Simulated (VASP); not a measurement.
A 63-atom supercell of ZnSe (zinc blende) holds Zn vacancy in charge state -2. It is relaxed twice, with the total moment held at 0 and at 2 μB. These are PBE GGA, VASP's PBE PAW potentials (set 64) (plane waves; VASP) values and carry that method's errors. Numerical set-up: PREC = Normal, LREAL = Auto, ISYM = 0, NELECT = 566.0, EDIFF = 1E-5, 400 eV cut-off, 1×1×1 Γ-centred mesh, Gaussian smearing of 0.050 eV, potentials Zn Se.

The cell is charged, with a uniform compensating background. The supercell is sampled at Γ alone, which is coarse: total energies, pressure and levels can be off, energies of defects by several tenths of an eV.

Which spin state lies lower, and by how much?

The state with 0 μB lies lower, by 1.05 eV.

The cell is a supercell with a defect, built from ZnSe (zinc blende).
